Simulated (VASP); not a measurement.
Here is a VASP 6.6.1 calculation.

File INCAR:

```
PREC = Accurate
ENCUT = 520
EDIFF = 1E-6
ISMEAR = 0
SIGMA = 0.017
LREAL = F
LASPH = T
NELM = 60
ALGO = Fast
ISIF = 2
LWAVE = F
LCHARG = T
GGA = PE
LELF = T
LVHAR = T
```

Contents of KPOINTS:

```
Automatic mesh
0
Gamma
  9 9 9
```

The input POSCAR:

```
GaF
1.0
    0.0000000000      2.5769602800      2.5769602800
    2.5769602800      0.0000000000      2.5769602800
    2.5769602800      2.5769602800      0.0000000000
Ga F
1 1
Direct
    0.2500000000      0.2500000000      0.2500000000
    0.0000000000      0.0000000000      0.0000000000
```

Potentials or basis: VASP PAW PBE potentials, release 64 (Ga_d, F).

Run with:

```sh
$ cat potpaw_PBE.64/Ga_d/POTCAR potpaw_PBE.64/F/POTCAR > POTCAR
$ mpirun -np 1 vasp_std > vasp.out
```

Predict the band gap on the k mesh.

1.01 eV, direct.

What does it give for the pressure?

14.5 GPa.

Caveat: an odd mesh through Γ misses points on the zone boundary, where band edges often lie.

Cost: the PBE single point behind this (2 atoms in its input) needed 14 s on one MPI rank of AMD EPYC 9R14 (Zen 4). The host was shared with other jobs.
